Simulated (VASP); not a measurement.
# RbTeO3 (Pm-3m) in VASP: a series of runs

Runs on RbTeO3. Level: r2SCAN. Tasks: single point.

All numbers are computed with VASP 6.6.1; they aren't measurements. Logs are shortened: lines on timing, memory, paths and dates and some standing lists are left out, and cuts for length are marked.

## Step 1: The cell of the first run

The structure is cubic, space group Pm-3m (No. 221). Conventional cell: a = 4.125 Å, b = 4.125 Å, c = 4.125 Å, α = 90.00°, β = 90.00°, γ = 90.00°. Within 3.8 Å of Rb (site symmetry m-3m) lie 12 O at 2.92 Å and 8 Te at 3.57 Å. Te (site symmetry m-3m) has 6 O at 2.06 Å within 2.7 Å. Within 2.7 Å of O (site symmetry 4/mmm) lie 2 Te at 2.06 Å.

## Step 2: Single point, r2SCAN

The input, POSCAR:

```
RbTeO3
1.0
    4.1253739982      0.0000000000      0.0000000000
    0.0000000000      4.1253739982      0.0000000000
    0.0000000000      0.0000000000      4.1253739982
Rb Te O
1 1 3
Direct
    0.0000000000      0.0000000000      0.0000000000
    0.5000000000      0.5000000000      0.5000000000
    0.5000000000      0.5000000000      0.0000000000
    0.0000000000      0.5000000000      0.5000000000
    0.5000000000      0.0000000000      0.5000000000
```

The input, INCAR.step1:

```
SYSTEM = RbTeO3
PREC     = Accurate       ! precision mode
ENCUT    = 520            ! plane-wave cutoff, eV
ISMEAR   = -1             ! smearing method
SIGMA    = 0.05           ! smearing width, eV
LREAL    = .FALSE.        ! projectors in reciprocal space
LASPH    = .TRUE.         ! aspherical terms in the spheres
NELM     = 60             ! most SCF steps
NBANDS   = 24             ! bands
GGA      = PE             ! functional
ALGO     = Normal         ! electronic algorithm
EDIFF    = 1E-4           ! SCF threshold, eV
LWAVE    = .TRUE.         ! write WAVECAR
LCHARG   = .FALSE.        ! write CHGCAR
```

The input, INCAR.step2:

```
SYSTEM = RbTeO3
PREC     = Accurate       ! precision mode
ENCUT    = 520            ! plane-wave cutoff, eV
EDIFF    = 1E-6           ! SCF threshold, eV
ISMEAR   = -1             ! smearing method
SIGMA    = 0.05           ! smearing width, eV
LREAL    = .FALSE.        ! projectors in reciprocal space
LASPH    = .TRUE.         ! aspherical terms in the spheres
NELM     = 60             ! most SCF steps
ALGO     = Normal         ! electronic algorithm
ISIF     = 2              ! what is computed and relaxed
LWAVE    = .FALSE.        ! write WAVECAR
LCHARG   = .FALSE.        ! write CHGCAR
METAGGA  = R2SCAN         ! meta-GGA
LMIXTAU  = .TRUE.       
NBANDS   = 24             ! bands
ISTART   = 1
```

The input, KPOINTS:

```
regular mesh
0
G
  5 5 5
  0 0 0
```

Potentials or basis: VASP PAW PBE potentials, release 64 (Rb_sv, Te, O).

Started as:

```console
> cat potpaw_PBE.64/Rb_sv/POTCAR potpaw_PBE.64/Te/POTCAR potpaw_PBE.64/O/POTCAR > POTCAR
> cp INCAR.step1 INCAR
> mpirun -np 1 vasp_std > vasp.out
> cp INCAR.step2 INCAR
> mpirun -np 1 vasp_std > vasp.out
```

OUTCAR:

```text
SYSTEM = RbTeO3
   PREC = Accurate
   ENCUT = 520
   EDIFF = 1E-6
   ISMEAR = -1
   LREAL = .FALSE.
   LASPH = .TRUE.
   NELM = 60
   ISIF = 2
   METAGGA = R2SCAN
   ISTART = 1

 ion  position               nearest neighbor table
   1  0.000  0.000  0.000-   3 2.92   4 2.92   5 2.92   4 2.92   5 2.92   3 2.92   4 2.92   4 2.92
                             3 2.92   5 2.92   5 2.92   3 2.92   2 3.57   2 3.57   2 3.57   2 3.57
   2  0.500  0.500  0.500-   3 2.06   4 2.06   5 2.06   3 2.06   5 2.06   4 2.06   1 3.57   1 3.57
                             1 3.57   1 3.57   1 3.57   1 3.57   1 3.57   1 3.57
   3  0.500  0.500  0.000-   2 2.06   2 2.06   1 2.92   1 2.92   1 2.92   1 2.92
   4  0.000  0.500  0.500-   2 2.06   2 2.06   1 2.92   1 2.92   1 2.92   1 2.92
   5  0.500  0.000  0.500-   2 2.06   2 2.06   1 2.92   1 2.92   1 2.92   1 2.92

  LATTYP: Found a simple cubic cell.
 ALAT       =     4.1253739982

  Lattice vectors:

 A1 = (   4.1253739982,   0.0000000000,   0.0000000000)
 A2 = (   0.0000000000,   4.1253739982,   0.0000000000)
 A3 = (   0.0000000000,   0.0000000000,   4.1253739982)

Analysis of symmetry for initial positions (statically):
=====================================================================
 Subroutine PRICEL returns:
 Original cell was already a primitive cell.

 Routine SETGRP: Setting up the symmetry group for a
 simple cubic supercell.

 Subroutine GETGRP returns: Found 48 space group operations
 (whereof 48 operations were pure point group operations)
 out of a pool of 48 trial point group operations.

The static configuration has the point symmetry O_h .

Analysis of symmetry for dynamics (positions and initial velocities):
=====================================================================
 Subroutine PRICEL returns:
 Original cell was already a primitive cell.

 Routine SETGRP: Setting up the symmetry group for a
 simple cubic supercell.

 Subroutine GETGRP returns: Found 48 space group operations
 (whereof 48 operations were pure point group operations)
 out of a pool of 48 trial point group operations.

The dynamic configuration has the point symmetry O_h .

 Subroutine INISYM returns: Found 48 space group operations
 (whereof 48 operations are pure point group operations),
 and found     1 'primitive' translations

----------------------------------------------------------------------------------------

                                     Primitive cell

  volume of cell :      70.2085

  direct lattice vectors                    reciprocal lattice vectors
     4.125373998  0.000000000  0.000000000     0.242402265  0.000000000  0.000000000
     0.000000000  4.125373998  0.000000000     0.000000000  0.242402265  0.000000000
     0.000000000  0.000000000  4.125373998     0.000000000  0.000000000  0.242402265

  length of vectors
     4.125373998  4.125373998  4.125373998     0.242402265  0.242402265  0.242402265

  position of ions in fractional coordinates (direct lattice)
     0.000000000  0.000000000  0.000000000
     0.500000000  0.500000000  0.500000000
     0.500000000  0.500000000  0.000000000
     0.000000000  0.500000000  0.500000000
     0.500000000  0.000000000  0.500000000

  ion indices of the primitive-cell ions
   primitive index   ion index
                 1           1
                 2           2
                 3           3
                 4           4
                 5           5

----------------------------------------------------------------------------------------

 KPOINTS: regular mesh

Automatic generation of k-mesh.
 Grid dimensions read from file:
 generate k-points for:    5    5    5

 Generating k-lattice:

  Cartesian coordinates                     Fractional coordinates (reciprocal lattice)
     0.048480453  0.000000000  0.000000000     0.200000000  0.000000000  0.000000000
     0.000000000  0.048480453  0.000000000     0.000000000  0.200000000  0.000000000
     0.000000000  0.000000000  0.048480453     0.000000000  0.000000000  0.200000000

  Length of vectors
     0.048480453  0.048480453  0.048480453

  Shift w.r.t. Gamma in fractional coordinates (k-lattice)
     0.000000000  0.000000000  0.000000000

 Subroutine IBZKPT returns following result:
 ===========================================

 Found     10 irreducible k-points:

 Following reciprocal coordinates:
            Coordinates               Weight
  0.000000  0.000000  0.000000      1.000000
  0.200000  0.000000  0.000000      6.000000
  0.400000  0.000000  0.000000      6.000000
  0.200000  0.200000  0.000000     12.000000
  0.400000  0.200000  0.000000     24.000000
  0.400000  0.400000  0.000000     12.000000
  0.200000  0.200000  0.200000      8.000000
  0.400000  0.200000  0.200000     24.000000
  0.400000  0.400000  0.200000     24.000000
  0.400000  0.400000  0.400000      8.000000
   k-points           NKPTS =     10   k-points in BZ     NKDIM =     10   number of bands    NBANDS=     24
   number of dos      NEDOS =    301   number of ions     NIONS =      5
   total plane-waves  NPLWV =  32768
   dimension x,y,z NGX =    32 NGY =   32 NGZ =   32
   dimension x,y,z NGXF=    64 NGYF=   64 NGZF=   64
   ions per type =               1   1   3
   NGX,Y,Z   is equivalent  to a cutoff of  12.90, 12.90, 12.90 a.u.
   NGXF,Y,Z  is equivalent  to a cutoff of  25.79, 25.79, 25.79 a.u.
 SYSTEM =  RbTeO3
   PREC   = accura    normal or accurate (medium, high low for compatibility)
   ISTART =      1    job   : 0-new  1-cont  2-samecut
   ICHARG =      0    charge: 1-file 2-atom 10-const
   ISPIN  =      1    spin polarized calculation?
   LNONCOLLINEAR =      F non collinear calculations
   LSORBIT =      F    spin-orbit coupling
   LASPH  =      T    aspherical Exc in radial PAW
   ENCUT  =  520.0 eV  38.22 Ry    6.18 a.u.   7.67  7.67  7.67*2*pi/ulx,y,z
   NELM   =     60;   NELMIN=  2; NELMDL=  0     # of ELM steps
   EDIFF  = 0.1E-05   stopping-criterion for ELM
   LREAL  =      F    real-space projection
[... 7 lines left out ...]
   TEBEG  =    0.0;   TEEND  =   0.0 temperature during run
   PSTRESS=    0.0 pullay stress
   NELECT =      33.0000    total number of electrons
   NUPDOWN=      -1.0000    fix difference up-down
   EMIN   =  10.00;   EMAX   =-10.00  energy-range for DOS
   EFERMI =   0.00;   METHOD = LEGACY
   ISMEAR =    -1;   SIGMA  =   0.05  broadening in eV -4-tet -1-fermi 0-gaus
   EFERMI_NEDOS =   21; number of points for ismear=-14 and -15
   IALGO  =     38    algorithm
   IMIX   =      4    mixing-type and parameters
     AMIX     =   0.40;   BMIX     =  1.00
     AMIX_MAG =   1.60;   BMIX_MAG =  1.00
  volume/ion in A,a.u.               =      14.04        94.76
  Fermi-wavevector in a.u.,A,eV,Ry     =   1.272866  2.405369 22.044007  1.620189
  Thomas-Fermi vector in A             =   2.405721
   LORBIT       =      0    0 simple, 1 ext, 2 COOP (PROOUT), +10 PAW based schemes
   METAGGA = R2SCAN    functional components
   LHFCALC =     F    Hartree Fock is set to
   AEXX    =    0.0000 exact exchange contribution
   IVDW    =     0    specifies the selected vdW correction
   LEPSILON=     F    determine dielectric tensor
   LRPA    =     F    only Hartree local field effects (RPA)
 non-spin polarized calculation
  energy-cutoff  :      520.00
  volume of cell :       70.21
 maximum number of plane-waves:      1908
 NGX is ok and might be reduce to    32
   NGX = 15   NGY = 15   NGZ = 15

 number of electron      33.0000018 magnetization

 Free energy of the ion-electron system (eV)
  ---------------------------------------------------
  ext. energy  EPLUGINS =         0.00000000
  ---------------------------------------------------
  free energy    TOTEN  =       -63.68324218 eV

  energy without entropy =      -63.66702593  energy(sigma->0) =      -63.67513406

 E-fermi :   4.4856     XC(G=0): -11.1431

 val. band max:        4.3517983208   @ k =   0.4000   0.2000   0.0000
 cond. band min:       4.5294463916   @ k =   0.4000   0.2000   0.2000
 fundamental gap:      0.1776480708
 Fermi energy:         4.4855570825

 k-point     1 :       0.0000    0.0000    0.0000
  band No.  band energies     occupation
      1     -21.1785      2.00000
      2     -16.6302      2.00000
      3     -13.9567      2.00000
      4     -13.9567      2.00000
      5      -5.1633      2.00000
      6      -5.1633      2.00000
[... 16 lines left out ...]
     23      13.0699      0.00000
     24      14.0257      0.00000

 k-point     2 :       0.2000    0.0000    0.0000
  band No.  band energies     occupation
      1     -21.1539      2.00000
      2     -16.5103      2.00000
      3     -14.2300      2.00000
      4     -13.9509      2.00000
      5      -5.0998      2.00000
      6      -5.0345      2.00000
[... 16 lines left out ...]
     23      13.0095      0.00000
     24      13.3735      0.00000

 k-point     3 :       0.4000    0.0000    0.0000
  band No.  band energies     occupation
      1     -21.1134      2.00000
      2     -16.2360      2.00000
      3     -14.7431      2.00000
      4     -13.9414      2.00000
      5      -5.4151      2.00000
      6      -4.7764      2.00000
[... 16 lines left out ...]
     23      14.2546      0.00000
     24      14.8326      0.00000

 k-point     4 :       0.2000    0.2000    0.0000
  band No.  band energies     occupation
      1     -21.1328      2.00000
      2     -16.3754      2.00000
      3     -14.3237      2.00000
      4     -14.1003      2.00000
      5      -5.8042      2.00000
      6      -4.9772      2.00000
[... 16 lines left out ...]
     23      13.0145      0.00000
     24      13.7290      0.00000

 k-point     5 :       0.4000    0.2000    0.0000
  band No.  band energies     occupation
      1     -21.0982      2.00000
      2     -16.0620      2.00000
      3     -14.7620      2.00000
      4     -14.1489      2.00000
      5      -6.5716      2.00000
      6      -4.8614      2.00000
[... 16 lines left out ...]
     23      14.4484      0.00000
     24      14.6386      0.00000

 k-point     6 :       0.4000    0.4000    0.0000
  band No.  band energies     occupation
      1     -21.0734      2.00000
      2     -15.6246      2.00000
      3     -14.8308      2.00000
      4     -14.6125      2.00000
      5      -7.4777      2.00000
      6      -4.9405      2.00000
[... 16 lines left out ...]
     23      14.7902      0.00000
     24      15.1187      0.00000

 k-point     7 :       0.2000    0.2000    0.2000
  band No.  band energies     occupation
      1     -21.1146      2.00000
      2     -16.2330      2.00000
      3     -14.3126      2.00000
      4     -14.3126      2.00000
      5      -6.7084      2.00000
      6      -4.9592      2.00000
[... 16 lines left out ...]
     23      13.3233      0.00000
     24      14.6911      0.00000

 k-point     8 :       0.4000    0.2000    0.2000
  band No.  band energies     occupation
      1     -21.0850      2.00000
      2     -15.8962      2.00000
      3     -14.7668      2.00000
      4     -14.2947      2.00000
      5      -7.5316      2.00000
      6      -4.9309      2.00000
[... 16 lines left out ...]
     23      14.3630      0.00000
     24      15.1110      0.00000

 k-point     9 :       0.4000    0.4000    0.2000
  band No.  band energies     occupation
      1     -21.0635      2.00000
      2     -15.4823      2.00000
      3     -14.8141      2.00000
      4     -14.6461      2.00000
      5      -8.4606      2.00000
      6      -5.0442      2.00000
[... 16 lines left out ...]
     23      14.8948      0.00000
     24      15.3700      0.00000

 k-point    10 :       0.4000    0.4000    0.4000
  band No.  band energies     occupation
      1     -21.0474      2.00000
      2     -15.1481      2.00000
      3     -14.7866      2.00000
      4     -14.7866      2.00000
      5      -9.5498      2.00000
      6      -5.2063      2.00000
[... 16 lines left out ...]
     23      14.9886      0.00000
     24      15.6494      0.00000

------------------------ aborting loop because EDIFF is reached ----------------------------------------

  FORCE on cell =-STRESS in cart. coord.  units (eV):
  Direction    XX          YY          ZZ          XY          YZ          ZX
  --------------------------------------------------------------------------------------
  -------------------------------------------------------------------------------------
  Total       -0.1861900     -0.1861900     -0.1861900     -0.0000000     -0.0000000      0.0000000
  in kB       -4.2489039     -4.2489039     -4.2489039     -0.0000000     -0.0000000      0.0000000
  external PRESSURE =      -4.2489039 kB  Pullay stress =       0.0000000 kB

 VOLUME and BASIS-vectors are now :
 -----------------------------------------------------------------------------
  energy-cutoff  :      520.00
  volume of cell :       70.21
      direct lattice vectors                 reciprocal lattice vectors
     4.125373998  0.000000000  0.000000000     0.242402265  0.000000000  0.000000000
     0.000000000  4.125373998  0.000000000     0.000000000  0.242402265  0.000000000
     0.000000000  0.000000000  4.125373998     0.000000000  0.000000000  0.242402265

 POSITION                                       TOTAL-FORCE (eV/Angst)
 -----------------------------------------------------------------------------------
      0.00000      0.00000      0.00000         0.000000      0.000000      0.000000
      2.06269      2.06269      2.06269         0.000000      0.000000      0.000000
      2.06269      2.06269      0.00000         0.000000      0.000000      0.000000
      0.00000      2.06269      2.06269         0.000000      0.000000      0.000000
      2.06269      0.00000      2.06269         0.000000      0.000000      0.000000
 -----------------------------------------------------------------------------------
    total drift:                                0.000000     -0.000000     -0.000000

  FREE ENERGIE OF THE ION-ELECTRON SYSTEM (eV)
  ---------------------------------------------------
  free  energy   TOTEN  =       -63.6832421841 eV

  energy  without entropy=      -63.6670259267  energy(sigma->0) =      -63.67513406
```

Wall time 44 s (1 thread of AMD EPYC 9R45 (Zen 5), shared host); peak memory 0.16 GiB.

What came out:

```
Free energy            : -63.6832 eV
Pressure               : -0.4 GPa
Band gap on the k mesh : zero (an odd number of electrons rules out a gap without spin polarisation)
```

Levels at points of the mesh, in eV from the Fermi level:
```tsv
k point	band 13	band 14	band 15	band 16	band 17	band 18	band 19	band 20	band 21	band 22
(0.00, 0.00, 0.00)	-2.34	-2.34	-2.07	-2.07	-2.07	7.19	7.19	7.26	8.58	8.58
```

Caveat: the PAW data sets were made with another functional, which shifts forces and pressure a little; spin-orbit coupling is left out, which moves the levels of the heavy elements; an odd number of electrons without spin polarisation forces a metal; a magnetic or distorted state may lie lower.

## Step 3: Single point, r2SCAN

This run uses another cell than the first one, of 13.83 Å³/atom.

POSCAR: that of step 2 with these lines changed.

```diff
@@ -2,5 +2,5 @@
 1.0
-    4.1253739982      0.0000000000      0.0000000000
-    0.0000000000      4.1253739982      0.0000000000
-    0.0000000000      0.0000000000      4.1253739982
+    4.1046431257      0.0000000000      0.0000000000
+    0.0000000000      4.1046431257      0.0000000000
+    0.0000000000      0.0000000000      4.1046431257
 Rb Te O
```

The input, INCAR.step1:

```
  ALGO = Normal
  EDIFF = 1E-4
  ENCUT = 520
  GGA = PE
  ISMEAR = -1
  LASPH = T
  LCHARG = F
  LREAL = F
  LWAVE = T
  NBANDS = 24
  NELM = 60
  PREC = Accurate
  SIGMA = 0.05
```

The input, INCAR.step2:

```
  ALGO = Normal
  EDIFF = 1E-6
  ENCUT = 520
  ISIF = 2
  ISMEAR = -1
  ISTART = 1
  LASPH = T
  LCHARG = F
  LMIXTAU = T
  LREAL = F
  LWAVE = F
  METAGGA = R2SCAN
  NBANDS = 24
  NELM = 60
  PREC = Accurate
  SIGMA = 0.05
```

The input, KPOINTS:

```
k-points
0
Gamma
  6 6 6
```

Potentials or basis: VASP PAW PBE potentials, release 64 (Rb_sv, Te, O).

Started as:

```console
> cat potpaw_PBE.64/Rb_sv/POTCAR potpaw_PBE.64/Te/POTCAR potpaw_PBE.64/O/POTCAR > POTCAR
> cp INCAR.step1 INCAR
> mpirun -np 1 vasp_std > vasp.out
> cp INCAR.step2 INCAR
> mpirun -np 1 vasp_std > vasp.out
```

It took 70 s on 1 thread of AMD EPYC 9R45 (Zen 5), shared host; peak memory 0.17 GiB.

The run converged. Its results:

```
Free energy            : -63.7384 eV
Pressure               : 1.7 GPa
Band gap on the k mesh : zero (an odd number of electrons rules out a gap without spin polarisation)
```

Levels at points of the mesh, in eV from the Fermi level:
| k point | band 12 | band 13 | band 14 | band 15 | band 16 | band 17 | band 18 | band 19 | band 20 | band 21 |
| --- | --- | --- | --- | --- | --- | --- | --- | --- | --- | --- |
| (0.00, 0.00, 0.00) | -2.59 | -2.59 | -2.59 | -2.30 | -2.30 | -2.30 | 6.98 | 6.98 | 7.14 | 8.40 |
| (0.50, 0.00, 0.00) | -3.00 | -2.75 | -2.75 | -2.74 | -2.74 | -0.04 | 4.93 | 8.16 | 8.16 | 8.57 |
| (0.50, 0.50, 0.00) | -3.20 | -3.20 | -3.02 | -3.02 | -1.61 | 2.35 | 3.74 | 3.74 | 7.40 | 9.48 |
| (0.50, 0.50, 0.50) | -3.46 | -3.46 | -1.57 | -1.57 | -1.57 | 2.27 | 2.27 | 2.27 | 4.54 | 10.19 |

Caveat: the PAW data sets were made with another functional, which shifts forces and pressure a little; spin-orbit coupling is left out, which moves the levels of the heavy elements; an odd number of electrons without spin polarisation forces a metal; a magnetic or distorted state may lie lower.
